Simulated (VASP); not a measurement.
Level of theory: PBEsol GGA, VASP's PBE PAW potentials (set 64) (plane waves; VASP 6.6.1).

Gaps are without spin-orbit coupling. The AgBr cell started as a monoclinic P2_1/m structure and relaxed to almost exactly rock salt, so its gap is in effect that of the rock-salt phase.

**Question.** Order these relaxed crystals by band gap, smallest first: MgBr2, P-3m1 (164); CsAu, Pm-3m (221); AgBr, P2_1/m (11); Ag2S, P2_1/m (11).

**Answer.** AgBr, P2_1/m (11) (0.49 eV), CsAu, Pm-3m (221) (0.77 eV), Ag2S, P2_1/m (11) (0.99 eV), MgBr2, P-3m1 (164) (4.37 eV)
